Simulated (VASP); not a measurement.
# RbSi (Immm) in VASP: a series of runs

Runs on RbSi. Level: PBE0. Tasks: single point.

Everything below comes from runs of VASP 6.6.1. Logs are shortened: lines on timing, memory, paths and dates and some standing lists are left out, and cuts for length are marked.

### Step 1. The cell of the first run

Symmetry: Immm, No. 71, orthorhombic system. Conventional cell: a = 4.474 Å, b = 5.369 Å, c = 7.361 Å, α = 90.00°, β = 90.00°, γ = 90.00°. Within 3.5 Å of Rb (site symmetry mmm) lie 2 Si at 2.68 Å. Within 3.5 Å of Si (site symmetry mmm) lie 2 Rb at 2.68 Å.

### Step 2. Single point, PBE0

File POSCAR:

```
RbSi
1.0
   -2.2370371200      2.6846249300      3.6806333900
    2.2370371200     -2.6846249300      3.6806333900
    2.2370371200      2.6846249300     -3.6806333900
Rb Si
1 1
Direct
    0.0000000000      0.0000000000      0.0000000000
    0.5000000000      0.0000000000      0.5000000000
```

File INCAR.step1:

```
SYSTEM = RbSi
PREC     = Accurate       ! precision mode
ENCUT    = 400            ! plane-wave cutoff, eV
EDIFF    = 1E-5           ! SCF threshold, eV
ISMEAR   = 0              ! smearing method
SIGMA    = 0.1            ! smearing width, eV
LREAL    = .False.        ! projectors in reciprocal space
LASPH    = .True.         ! aspherical terms in the spheres
NELM     = 120            ! most SCF steps
ALGO     = Normal         ! electronic algorithm
ISIF     = 2              ! what is computed and relaxed
LWAVE    = .True.         ! write WAVECAR
LCHARG   = .False.        ! write CHGCAR
GGA      = PE             ! functional
NBANDS   = 14             ! bands
GGA_COMPAT= .False.
```

File INCAR.step2:

```
SYSTEM = RbSi
PREC     = Accurate       ! precision mode
ENCUT    = 400            ! plane-wave cutoff, eV
EDIFF    = 1E-6           ! SCF threshold, eV
ISMEAR   = 0              ! smearing method
SIGMA    = 0.1            ! smearing width, eV
LREAL    = .False.        ! projectors in reciprocal space
LASPH    = .True.         ! aspherical terms in the spheres
NELM     = 120            ! most SCF steps
ALGO     = Normal         ! electronic algorithm
ISIF     = 2              ! what is computed and relaxed
LWAVE    = .False.        ! write WAVECAR
LCHARG   = .False.        ! write CHGCAR
GGA      = PE             ! functional
LHFCALC  = .True.         ! exact exchange
AEXX     = 0.25           ! exact-exchange fraction
PRECFOCK = Normal       
ISTART   = 1            
NBANDS   = 14             ! bands
GGA_COMPAT= .False.
```

File KPOINTS:

```
regular mesh
0
Gamma
  4 4 4
  0 0 0
```

Potentials or basis: VASP PAW PBE potentials, release 64 (Rb_sv, Si).

Started as:

```sh
$ cat potpaw_PBE.64/Rb_sv/POTCAR potpaw_PBE.64/Si/POTCAR > POTCAR
$ cp INCAR.step1 INCAR
$ mpirun -np 1 vasp_std > vasp.out
$ cp INCAR.step2 INCAR
$ mpirun -np 1 vasp_std > vasp.out
```

OUTCAR:

```text
SYSTEM = RbSi
   PREC = Accurate
   ENCUT = 400
   EDIFF = 1E-6
   ISMEAR = 0
   LREAL = .False.
   LASPH = .True.
   NELM = 120
   ISIF = 2
   GGA = PE
   LHFCALC = .True.
   AEXX = 0.25
   PRECFOCK = Normal
   ISTART = 1

 ion  position               nearest neighbor table
   1  0.000  0.000  0.000-   2 2.68   2 2.68   2 4.31   2 4.31   2 4.31   2 4.31
   2  0.500  0.000  0.500-   1 2.68   1 2.68   1 4.31   1 4.31   1 4.31   1 4.31

  LATTYP: Found a body centered orthorhombic cell.
 ALAT       =     4.4740742400
 B/A-ratio  =     1.2000806361
 C/A-ratio  =     1.6453161895

  Lattice vectors:

 A1 = (  -2.2370371200,   2.6846249300,   3.6806333900)
 A2 = (   2.2370371200,  -2.6846249300,   3.6806333900)
 A3 = (   2.2370371200,   2.6846249300,  -3.6806333900)

Analysis of symmetry for initial positions (statically):
=====================================================================
 Subroutine PRICEL returns:
 Original cell was already a primitive cell.

 Routine SETGRP: Setting up the symmetry group for a
 body centered orthorhombic supercell.

 Subroutine GETGRP returns: Found  8 space group operations
 (whereof  8 operations were pure point group operations)
 out of a pool of  8 trial point group operations.

The static configuration has the point symmetry D_2h.

Analysis of symmetry for dynamics (positions and initial velocities):
=====================================================================
 Subroutine PRICEL returns:
 Original cell was already a primitive cell.

 Routine SETGRP: Setting up the symmetry group for a
 body centered orthorhombic supercell.

 Subroutine GETGRP returns: Found  8 space group operations
 (whereof  8 operations were pure point group operations)
 out of a pool of  8 trial point group operations.

The dynamic configuration has the point symmetry D_2h.

 Subroutine INISYM returns: Found  8 space group operations
 (whereof  8 operations are pure point group operations),
 and found     1 'primitive' translations

----------------------------------------------------------------------------------------

                                     Primitive cell

  volume of cell :      88.4177

  direct lattice vectors                    reciprocal lattice vectors
    -2.237037120  2.684624930  3.680633390     0.000000000  0.186245756  0.135846184
     2.237037120 -2.684624930  3.680633390     0.223509925  0.000000000  0.135846184
     2.237037120  2.684624930 -3.680633390     0.223509925  0.186245756  0.000000000

  length of vectors
     5.075293907  5.075293907  5.075293907     0.230524765  0.261554722  0.290936709

  position of ions in fractional coordinates (direct lattice)
     0.000000000  0.000000000  0.000000000
     0.500000000  0.000000000  0.500000000

  ion indices of the primitive-cell ions
   primitive index   ion index
                 1           1
                 2           2

----------------------------------------------------------------------------------------

 KPOINTS: regular mesh

Automatic generation of k-mesh.
 Grid dimensions read from file:
 generate k-points for:    4    4    4

 Generating k-lattice:

  Cartesian coordinates                     Fractional coordinates (reciprocal lattice)
     0.000000000  0.046561439  0.033961546     0.250000000  0.000000000 -0.000000000
     0.055877481  0.000000000  0.033961546     0.000000000  0.250000000 -0.000000000
     0.055877481  0.046561439  0.000000000     0.000000000 -0.000000000  0.250000000

  Length of vectors
     0.057631191  0.065388680  0.072734177

  Shift w.r.t. Gamma in fractional coordinates (k-lattice)
     0.000000000  0.000000000  0.000000000

 Subroutine IBZKPT returns following result:
 ===========================================

 Found     18 irreducible k-points:

 Following reciprocal coordinates:
            Coordinates               Weight
  0.000000  0.000000  0.000000      1.000000
  0.250000  0.000000 -0.000000      4.000000
  0.500000  0.000000 -0.000000      2.000000
  0.000000  0.250000 -0.000000      4.000000
  0.250000  0.250000 -0.000000      8.000000
  0.500000  0.250000 -0.000000      8.000000
[... 10 lines left out ...]
 -0.250000 -0.250000  0.250000      2.000000
  0.500000  0.500000  0.500000      1.000000
   k-points           NKPTS =     18   k-points in BZ     NKDIM =     64   number of bands    NBANDS=     14
   number of dos      NEDOS =    301   number of ions     NIONS =      2
   total plane-waves  NPLWV =  46656
   dimension x,y,z NGX =    36 NGY =   36 NGZ =   36
   dimension x,y,z NGXF=    72 NGYF=   72 NGZF=   72
   ions per type =               1   1
   NGX,Y,Z   is equivalent  to a cutoff of  11.79, 11.79, 11.79 a.u.
   NGXF,Y,Z  is equivalent  to a cutoff of  23.58, 23.58, 23.58 a.u.
 SYSTEM =  RbSi
   PREC   = accura    normal or accurate (medium, high low for compatibility)
   ISTART =      1    job   : 0-new  1-cont  2-samecut
   ICHARG =      0    charge: 1-file 2-atom 10-const
   ISPIN  =      1    spin polarized calculation?
   LNONCOLLINEAR =      F non collinear calculations
   LSORBIT =      F    spin-orbit coupling
   LASPH  =      T    aspherical Exc in radial PAW
   ENCUT  =  400.0 eV  29.40 Ry    5.42 a.u.   8.28  8.28  8.28*2*pi/ulx,y,z
   NELM   =    120;   NELMIN=  2; NELMDL=  0     # of ELM steps
   EDIFF  = 0.1E-05   stopping-criterion for ELM
   LREAL  =      F    real-space projection
   EDIFFG = 0.1E-04   stopping-criterion for IOM
   NSW    =      0    number of steps for IOM
   IBRION =     -1    ionic relax: 0-MD 1-quasi-New 2-CG
   NFREE  =      0    steps in history (QN), initial steepest desc. (CG)
   ISIF   =      2    stress and relaxation
   ISYM   =      3    0-nonsym 1-usesym 2-fastsym
   POTIM  = 0.5000    time-step for ionic-motion
   TEBEG  =    0.0;   TEEND  =   0.0 temperature during run
   PSTRESS=    0.0 pullay stress
   NELECT =      13.0000    total number of electrons
   NUPDOWN=      -1.0000    fix difference up-down
   EMIN   =  10.00;   EMAX   =-10.00  energy-range for DOS
   EFERMI =   0.00;   METHOD = LEGACY
   ISMEAR =     0;   SIGMA  =   0.10  broadening in eV -4-tet -1-fermi 0-gaus
   EFERMI_NEDOS =   21; number of points for ismear=-14 and -15
   IALGO  =     38    algorithm
   IMIX   =      1    mixing-type and parameters
     AMIX     =   0.40;   BMIX     =  1.00
     AMIX_MAG =   1.60;   BMIX_MAG =  1.00
  volume/ion in A,a.u.               =      44.21       298.34
  Fermi-wavevector in a.u.,A,eV,Ry     =   0.864058  1.632833 10.158055  0.746596
  Thomas-Fermi vector in A             =   1.982099
   LORBIT       =      0    0 simple, 1 ext, 2 COOP (PROOUT), +10 PAW based schemes
   GGA     = PE    functional components
   LHFCALC =     T    Hartree Fock is set to
   PRECFOCK=normal    Normal, Fast or Accurate (Low or Medium for compatibility)
   ENCUT4O =  -1.0   cutoff for four orbital integrals eV
   NKREDX  =     1    reduce k-point grid by
   NKREDY  =     1    reduce k-point grid by
   NKREDZ  =     1    reduce k-point grid by
   AEXX    =    0.2500 exact exchange contribution
   HFSCREEN=    0.0000 screening length (either q_TF or 0.3 A-1)
   HFSCREENC=   0.0000 screening length for correlation (either q_TF or 0.3 A-1)
   ENCUTFOCK=  -1.0 apply spherical cutoff to Coloumb kernel
   IVDW    =     0    specifies the selected vdW correction
   LEPSILON=     F    determine dielectric tensor
   LRPA    =     F    only Hartree local field effects (RPA)
 non-spin polarized calculation
 Gauss-broadening in eV      SIGMA  =   0.10
  energy-cutoff  :      400.00
  volume of cell :       88.42
 maximum number of plane-waves:      1619
 NGX is ok and might be reduce to    36
  NGX = 28; NGY = 28; NGZ = 28

 number of electron      13.0000000 magnetization

 Free energy of the ion-electron system (eV)
  ---------------------------------------------------
  ext. energy  EPLUGINS =         0.00000000
  ---------------------------------------------------
  free energy    TOTEN  =        -3.84948561 eV

  energy without entropy =       -3.84575063  energy(sigma->0) =       -3.84761812

 E-fermi :   0.5394     XC(G=0):  -5.6106

 val. band max:        0.0853355489   @ k =   0.5000   0.0000  -0.0000
 cond. band min:       0.6216842689   @ k =   0.2500   0.5000  -0.0000
 fundamental gap:      0.5363487200
 Fermi energy:         0.5393714589

 k-point     1 :       0.0000    0.0000    0.0000
  band No.  band energies     occupation
      1     -29.8827      2.00000
      2     -13.4585      2.00000
      3     -12.6646      2.00000
      4     -12.6242      2.00000
      5      -7.9449      2.00000
      6       1.5823      0.00000
      7       2.5583      0.00000
      8       2.7208      0.00000
      9       3.7104      0.00000
     10       4.3757      0.00000
     11       6.4845      0.00000
     12       6.5630      0.00000
     13       6.9128      0.00000
     14       8.5052      0.00000

 k-point     2 :       0.2500    0.0000   -0.0000
  band No.  band energies     occupation
      1     -29.8792      2.00000
      2     -13.6476      2.00000
      3     -12.6678      2.00000
      4     -12.6492      2.00000
      5      -7.1755      2.00000
      6      -0.2308      2.00000
      7       1.8558      0.00000
      8       2.0880      0.00000
      9       3.6604      0.00000
     10       5.8944      0.00000
     11       6.6846      0.00000
     12       7.1709      0.00000
     13       7.4467      0.00000
     14       7.8010      0.00000

 k-point     3 :       0.5000    0.0000   -0.0000
  band No.  band energies     occupation
      1     -29.8757      2.00000
      2     -13.8143      2.00000
      3     -12.6709      2.00000
      4     -12.6704      2.00000
      5      -6.1777      2.00000
      6      -1.3747      2.00000
      7       0.0853      2.00000
      8       1.7328      0.00000
      9       4.9521      0.00000
     10       5.4228      0.00000
     11       6.9884      0.00000
     12       7.4786      0.00000
     13       8.6302      0.00000
     14       9.0896      0.00000
[... 222 lines left out ...]
 k-point    17 :      -0.2500   -0.2500    0.2500
  band No.  band energies     occupation
      1     -29.8794      2.00000
      2     -13.4848      2.00000
      3     -12.6925      2.00000
      4     -12.6789      2.00000
      5      -7.7180      2.00000
      6      -0.4341      2.00000
      7       2.3395      0.00000
      8       3.0799      0.00000
      9       4.3576      0.00000
     10       5.7784      0.00000
     11       6.4026      0.00000
     12       6.8274      0.00000
     13       8.0053      0.00000
     14       8.0117      0.00000

 k-point    18 :       0.5000    0.5000    0.5000
  band No.  band energies     occupation
      1     -29.8761      2.00000
      2     -13.5112      2.00000
      3     -12.7511      2.00000
      4     -12.6935      2.00000
      5      -7.5371      2.00000
      6      -0.8171      2.00000
      7       2.1915      0.00000
      8       2.8454      0.00000
      9       3.6050      0.00000
     10       6.8165      0.00000
     11       7.2455      0.00000
     12       7.4263      0.00000
     13       9.2602      0.00000
     14       9.3251      0.00000

------------------------ aborting loop because EDIFF is reached ----------------------------------------

  FORCE on cell =-STRESS in cart. coord.  units (eV):
  Direction    XX          YY          ZZ          XY          YZ          ZX
  --------------------------------------------------------------------------------------
  -------------------------------------------------------------------------------------
  Total       -1.7412494      7.5198449     -1.5357985      0.0000000      0.0000000      0.0000000
  in kB      -31.5523858    136.2636773    -27.8295031      0.0000000      0.0000000      0.0000000
  external PRESSURE =      25.6272628 kB  Pullay stress =       0.0000000 kB

 VOLUME and BASIS-vectors are now :
 -----------------------------------------------------------------------------
  energy-cutoff  :      400.00
  volume of cell :       88.42
      direct lattice vectors                 reciprocal lattice vectors
    -2.237037120  2.684624930  3.680633390     0.000000000  0.186245756  0.135846184
     2.237037120 -2.684624930  3.680633390     0.223509925  0.000000000  0.135846184
     2.237037120  2.684624930 -3.680633390     0.223509925  0.186245756  0.000000000

 POSITION                                       TOTAL-FORCE (eV/Angst)
 -----------------------------------------------------------------------------------
      0.00000      0.00000      0.00000        -0.000000     -0.000000     -0.000000
      0.00000      2.68462      0.00000         0.000000      0.000000      0.000000
 -----------------------------------------------------------------------------------
    total drift:                               -0.000000     -0.000000     -0.000000

  FREE ENERGIE OF THE ION-ELECTRON SYSTEM (eV)
  ---------------------------------------------------
  free  energy   TOTEN  =        -3.8494856134 eV

  energy  without entropy=       -3.8457506313  energy(sigma->0) =       -3.84761812
```

Wall time 34 min (1 thread of Intel Xeon 8259CL, shared host); peak memory 0.22 GiB.

Results:

| Property | Result |
| --- | --- |
| Free energy | -3.8495 eV |
| Pressure | 2.6 GPa |
| Band gap on the k mesh | zero (an odd number of electrons rules out a gap without spin polarisation) |

Caveat: the k points lie up to 0.41 Å⁻¹ apart, too coarse for converged energies and pressures of a metal; the PAW data sets were made with another functional, which shifts forces and pressure a little; an odd number of electrons without spin polarisation forces a metal; a magnetic or distorted state may lie lower.

### Step 3. Single point, PBE0

POSCAR is that of step 2.

File INCAR.step1:

```
  PREC = Accurate
  ENCUT = 400
  EDIFF = 1E-5
  ISMEAR = 0
  SIGMA = 0.1
  LREAL = False
  LASPH = True
  NELM = 120
  ALGO = Normal
  ISIF = 2
  LWAVE = True
  LCHARG = False
  NBANDS = 14
  GGA = PE
  GGA_COMPAT = False
```

File INCAR.step2:

```
  PREC = Accurate
  ENCUT = 400
  EDIFF = 1E-6
  ISMEAR = 0
  SIGMA = 0.1
  LREAL = False
  LASPH = True
  NELM = 120
  ALGO = Normal
  ISIF = 2
  LWAVE = False
  LCHARG = False
  GGA = PE
  LHFCALC = True
  AEXX = 0.25
  PRECFOCK = Normal
  NBANDS = 14
  ISTART = 1
  GGA_COMPAT = False
```

File KPOINTS:

```
regular mesh
0
Gamma
  4 4 4
```

Potentials or basis: VASP PAW PBE potentials, release 64 (Rb_sv, Si).

Started as:

```sh
$ cat potpaw_PBE.64/Rb_sv/POTCAR potpaw_PBE.64/Si/POTCAR > POTCAR
$ cp INCAR.step1 INCAR
$ mpirun -np 1 vasp_std > vasp.out
$ cp INCAR.step2 INCAR
$ mpirun -np 1 vasp_std > vasp.out
```

Wall time 34 min (1 thread of Intel Xeon 8259CL, shared host); peak memory 0.23 GiB.

Results (log left out):

- Free energy: -3.8495 eV
- Pressure: 2.6 GPa
- Band gap on the k mesh: zero (an odd number of electrons rules out a gap without spin polarisation)

Stress tensor (GPa, compression positive):
```
-3.16  0.00  0.00
 0.00 13.63  0.00
 0.00  0.00 -2.78
```

Levels at points of the mesh, in eV from the Fermi level:
| k point | band 2 | band 3 | band 4 | band 5 | band 6 | band 7 | band 8 | band 9 | band 10 | band 11 |
| --- | --- | --- | --- | --- | --- | --- | --- | --- | --- | --- |
| (0.00, 0.00, 0.00) | -14.00 | -13.20 | -13.16 | -8.48 | 1.04 | 2.02 | 2.18 | 3.17 | 3.84 | 5.95 |
| (0.50, 0.00, 0.00) | -14.35 | -13.21 | -13.21 | -6.72 | -1.91 | -0.45 | 1.19 | 4.41 | 4.88 | 6.45 |
| (0.00, 0.50, 0.00) | -14.00 | -13.39 | -13.20 | -7.94 | -1.47 | 0.97 | 3.13 | 3.46 | 3.80 | 6.25 |
| (0.50, 0.50, 0.00) | -14.31 | -13.37 | -13.19 | -6.39 | -1.89 | -0.72 | -0.62 | 4.46 | 5.29 | 6.81 |
| (0.50, 0.50, 0.50) | -14.05 | -13.29 | -13.23 | -8.08 | -1.36 | 1.65 | 2.31 | 3.07 | 6.28 | 6.71 |

Caveat: the k points lie up to 0.41 Å⁻¹ apart, too coarse for converged energies and pressures of a metal; the PAW data sets were made with another functional, which shifts forces and pressure a little; an odd number of electrons without spin polarisation forces a metal; a magnetic or distorted state may lie lower.

The gap in the log of VASP goes by the Fermi energy; the results here count the filled bands.